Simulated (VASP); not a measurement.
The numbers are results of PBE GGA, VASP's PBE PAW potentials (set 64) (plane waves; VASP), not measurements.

Input for VASP

KPOINTS:
```
Automatic mesh
0
Gamma
8 8 8
0 0 0
```

### INCAR
```
SYSTEM = KCl
PREC = Accurate; ENCUT = 480; LREAL = .FALSE.
LASPH = .TRUE.
EDIFF = 1E-7; NELM = 100; ALGO = Normal
ISMEAR = 0; SIGMA = 0.05
GGA = PE
IBRION = 2; NSW = 40; ISIF = 3
EDIFFG = -0.01; PSTRESS = 200
LWAVE = .FALSE.; LCHARG = .FALSE.
```

### POSCAR
```
KCl
1.0
  0.0000000000   2.7665645244   2.7665645244
  2.7665645244   0.0000000000   2.7665645244
  2.7665645244   2.7665645244   0.0000000000
K Cl
1 1
Cartesian
  0.0000000000   0.0000000000   0.0000000000
  2.7665645244   2.7665645244   2.7665645244
```

POTCAR, in this order: K_sv Cl (PBE.64 set). Program: vasp_std.

What VASP printed:

### OUTCAR
```
 ion  position               nearest neighbor table
   1  0.000  0.000  0.000-   2 2.77   2 2.77   2 2.77   2 2.77   2 2.77   2 2.77
   2  0.500  0.500  0.500-   1 2.77   1 2.77   1 2.77   1 2.77   1 2.77   1 2.77
  LATTYP: Found a face centered cubic cell.
 ALAT       =     5.5331290488
 Subroutine PRICEL returns:
 Original cell was already a primitive cell.
 Subroutine GETGRP returns: Found 48 space group operations
The static configuration has the point symmetry O_h .
The dynamic configuration has the point symmetry O_h .
 Subroutine INISYM returns: Found 48 space group operations
 Subroutine IBZKPT returns following result:
 Found     29 irreducible k-points:

 Following reciprocal coordinates:
            Coordinates               Weight
  0.000000  0.000000  0.000000      1.000000
  0.125000  0.000000  0.000000      8.000000
  0.250000  0.000000  0.000000      8.000000
  0.375000  0.000000  0.000000      8.000000
  0.500000  0.000000  0.000000      4.000000
  0.125000  0.125000  0.000000      6.000000
  0.250000  0.125000  0.000000     24.000000
  0.375000  0.125000  0.000000     24.000000
  0.500000  0.125000  0.000000     24.000000
 -0.375000  0.125000  0.000000     24.000000
 -0.250000  0.125000  0.000000     24.000000
 -0.125000  0.125000  0.000000     12.000000
  0.250000  0.250000  0.000000      6.000000
  0.375000  0.250000  0.000000     24.000000
  0.500000  0.250000  0.000000     24.000000
 -0.375000  0.250000  0.000000     24.000000
 -0.250000  0.250000  0.000000     12.000000
  0.375000  0.375000  0.000000      6.000000
  0.500000  0.375000  0.000000     24.000000
 -0.375000  0.375000  0.000000     12.000000
  0.500000  0.500000  0.000000      3.000000
  0.375000  0.250000  0.125000     24.000000
  0.500000  0.250000  0.125000     48.000000
 -0.375000  0.250000  0.125000     24.000000
  0.500000  0.375000  0.125000     24.000000
 -0.375000  0.375000  0.125000     48.000000
 -0.250000  0.375000  0.125000     24.000000
 -0.375000  0.500000  0.125000     12.000000
 -0.250000  0.500000  0.250000      6.000000
   k-points           NKPTS =     29   k-points in BZ     NKDIM =     29   number of bands    NBANDS=     12
   number of dos      NEDOS =    301   number of ions     NIONS =      2
   total plane-waves  NPLWV =  21952
   dimension x,y,z NGX =    28 NGY =   28 NGZ =   28
   dimension x,y,z NGXF=    56 NGYF=   56 NGZF=   56
   ions per type =               1   1
   PREC   = accura    normal or accurate (medium, high low for compatibility)
   ISTART =      0    job   : 0-new  1-cont  2-samecut
   ICHARG =      2    charge: 1-file 2-atom 10-const
   ISPIN  =      1    spin polarized calculation?
   LNONCOLLINEAR =      F non collinear calculations
   LSORBIT =      F    spin-orbit coupling
   INIWAV =      1    electr: 0-lowe 1-rand  2-diag
   ENCUT  =  480.0 eV  35.28 Ry    5.94 a.u.   6.99  6.99  6.99*2*pi/ulx,y,z
   NELM   =    100;   NELMIN=  2; NELMDL= -5     # of ELM steps
   EDIFF  = 0.1E-06   stopping-criterion for ELM
   LREAL  =      F    real-space projection
   NLSPLINE    = F    spline interpolate recip. space projectors
   LMAXMIX     =    2 max onsite mixed and CHGCAR
   VOSKOWN=      0    Vosko Wilk Nusair interpolation
   EDIFFG = -.1E-01   stopping-criterion for IOM
   NSW    =     40    number of steps for IOM
   NBLOCK =      1;   KBLOCK =     40    inner block; outer block
   IBRION =      2    ionic relax: 0-MD 1-quasi-New 2-CG
   NFREE  =      1    steps in history (QN), initial steepest desc. (CG)
   ISIF   =      3    stress and relaxation
   ISYM   =      2    0-nonsym 1-usesym 2-fastsym
   TEIN   =    0.0    initial temperature
   TEBEG  =    0.0;   TEEND  =   0.0 temperature during run
   SMASS  =  -3.00    Nose mass-parameter (am)
...
```

**OSZICAR**
```
       N       E                     dE             d eps       ncg     rms          rms(c)
DAV:   1     0.103915449818E+03    0.10392E+03   -0.74395E+03   696   0.118E+03
DAV:   2    -0.122401033558E+01   -0.10514E+03   -0.96738E+02   892   0.282E+02
DAV:   3    -0.598624536456E+01   -0.47622E+01   -0.47400E+01   912   0.573E+01
DAV:   4    -0.613180378970E+01   -0.14556E+00   -0.14544E+00  1108   0.983E+00
DAV:   5    -0.613374597585E+01   -0.19422E-02   -0.19421E-02   912   0.115E+00    0.754E+00
DAV:   6    -0.587679867489E+01    0.25695E+00   -0.48831E-01   816   0.480E+00    0.567E+00
DAV:   7    -0.586516962925E+01    0.11629E-01   -0.17661E-01   916   0.290E+00    0.261E+00
DAV:   8    -0.587211860562E+01   -0.69490E-02   -0.23723E-02   912   0.151E+00    0.360E-01
DAV:   9    -0.587214280154E+01   -0.24196E-04   -0.56328E-04   916   0.219E-01    0.141E-01
DAV:  10    -0.587254956445E+01   -0.40676E-03   -0.67423E-04   812   0.214E-01    0.658E-02
DAV:  11    -0.587254618191E+01    0.33825E-05   -0.35950E-05   900   0.598E-02    0.150E-02
DAV:  12    -0.587254796615E+01   -0.17842E-05   -0.75940E-06   884   0.271E-02    0.883E-03
DAV:  13    -0.587254825154E+01   -0.28539E-06   -0.12963E-06   904   0.117E-02    0.250E-03
DAV:  14    -0.587254821629E+01    0.35255E-07   -0.18310E-07   808   0.374E-03
   1 F= -.58600460E+00 E0= -.58600460E+00  d E =-.586005E+00
       N       E                     dE             d eps       ncg     rms          rms(c)
DAV:   1    -0.586355841397E+01    0.89898E-02   -0.68681E-03   872   0.888E-01    0.108E-01
DAV:   2    -0.586333492096E+01    0.22349E-03   -0.53329E-04   868   0.231E-01    0.481E-02
DAV:   3    -0.586327494783E+01    0.59973E-04   -0.19536E-04  1192   0.127E-01    0.373E-02
DAV:   4    -0.586327940461E+01   -0.44568E-05   -0.61668E-06  1140   0.174E-02    0.172E-02
DAV:   5    -0.586328292084E+01   -0.35162E-05   -0.51765E-06  1132   0.126E-02    0.253E-03
DAV:   6    -0.586328295835E+01   -0.37503E-07   -0.14005E-07   736   0.413E-03
   2 F= -.58600811E+00 E0= -.58600811E+00  d E =-.351345E-05
       N       E                     dE             d eps       ncg     rms          rms(c)
DAV:   1    -0.586754416355E+01   -0.42612E-02   -0.14023E-03   852   0.402E-01    0.491E-02
DAV:   2    -0.586750048686E+01    0.43677E-04   -0.10829E-04   860   0.104E-01    0.217E-02
DAV:   3    -0.586748931130E+01    0.11176E-04   -0.39707E-05  1204   0.573E-02    0.168E-02
DAV:   4    -0.586748858595E+01    0.72536E-06   -0.10385E-06  1144   0.755E-03    0.780E-03
DAV:   5    -0.586748763050E+01    0.95545E-06   -0.10880E-06  1140   0.581E-03    0.114E-03
DAV:   6    -0.586748759375E+01    0.36751E-07   -0.26526E-08   516   0.190E-03
   3 F= -.58601640E+00 E0= -.58601640E+00  d E =-.118041E-04
```

OUTCAR:
```
------------------------ aborting loop because EDIFF is reached ----------------------------------------
  FORCE on cell =-STRESS in cart. coord.  units (eV):
  Direction    XX          YY          ZZ          XY          YZ          ZX
  --------------------------------------------------------------------------------------
  Total        5.2815085      5.2815085      5.2815085     -0.0000000     -0.0000000      0.0000000
  in kB      200.0014143    200.0014143    200.0014143     -0.0000000     -0.0000000      0.0000000
  external PRESSURE =       0.0014143 kB  Pullay stress =     200.0000000 kB
  volume of cell :       42.31
      direct lattice vectors                 reciprocal lattice vectors
    -0.000000000  2.765679404  2.765679404    -0.180787404  0.180787404  0.180787404
     2.765679404  0.000000000  2.765679404     0.180787404 -0.180787404  0.180787404
     2.765679404  2.765679404  0.000000000     0.180787404  0.180787404 -0.180787404
  FREE ENERGIE OF THE ION-ELECTRON SYSTEM (eV)
  ---------------------------------------------------
  free  energy   TOTEN  =        -5.8674875937 eV

  energy  without entropy=       -5.8674875937  energy(sigma->0) =       -5.86748759
  enthalpy is  TOTEN    =        -0.5860164001 eV   P V=        5.2814711936

 reached required accuracy - stopping structural energy minimisation
```
(Selected blocks of OUTCAR.)

### CONTCAR
```
KCl
   1.00000000000000
    -0.0000000000000000    2.7656794037862311    2.7656794037862311
     2.7656794037862311    0.0000000000000000    2.7656794037862311
     2.7656794037862311    2.7656794037862311    0.0000000000000000
  K               Cl
     1     1
Direct
     0.0000000000000000    0.0000000000000000    0.0000000000000000
     0.5000000000000000    0.5000000000000000    0.5000000000000000
```

The compound is KCl in the rock salt structure. This run relaxes it under an external pressure of 20 GPa, where real KCl has the CsCl structure instead, so the rock salt cell here is a hypothetical one. Symmetry was kept, so distortions that lower it aren't found.
